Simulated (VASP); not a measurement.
Data:

```
CELL_PARAMETERS angstrom
      3.06139     0.00000     0.00000
      0.00000     3.06139     0.00000
      0.00000     0.00000     3.77477
ATOMIC_POSITIONS crystal
  Hg 0.00000 0.00000 0.00000
  Pd 0.50000 0.50000 0.50000
```

Calculation: PBE GGA, VASP's PBE PAW potentials (set 64) (plane waves; VASP 6.6.1). Run with 400 eV cut-off, 1×1×1 Γ-centred mesh, first-order Methfessel-Paxton smearing of 0.10 eV, potentials Hg Pd.

**Question.** Estimate the energy per atom (σ→0), pressure.

**Answer.** 
energy per atom (σ→0): -4.787 eV/atom
pressure: 5.36 GPa

Only differences to runs with the same potentials and settings are physical.

The structure comes from a computed database's HgPd entry (P4/mmm); how it stands against other phases isn't given here. The cell was not relaxed at this level. The k-mesh is coarse (spacing up to 2.05 per Å, 2π included), so the numbers may not be converged in it. The run is one of a series of settings (KPOINTS 1×1×1 Γ-centred mesh against the base run), some of them coarse on purpose.
